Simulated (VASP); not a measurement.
Relaxed, unreconstructed slabs of KBr (rock salt). These are PBE GGA, VASP's PBE PAW potentials (set 64) (plane waves; VASP) values and carry that method's errors.

Slab and bulk use different k-meshes, so the surface energy is good to a few per cent at best.

Problem. Order the faces (110) [12 atoms], (100) [12 atoms] by surface energy, lowest first.

Solution. (100) [12 atoms] (0.10 J/m²), (110) [12 atoms] (0.22 J/m²)

Runs of the series that failed, ran out of time, didn't relax or are held back are left out, and each face is given by its thickest slab.

The cell is a thin slab with vacuum, built from KBr (rock salt).
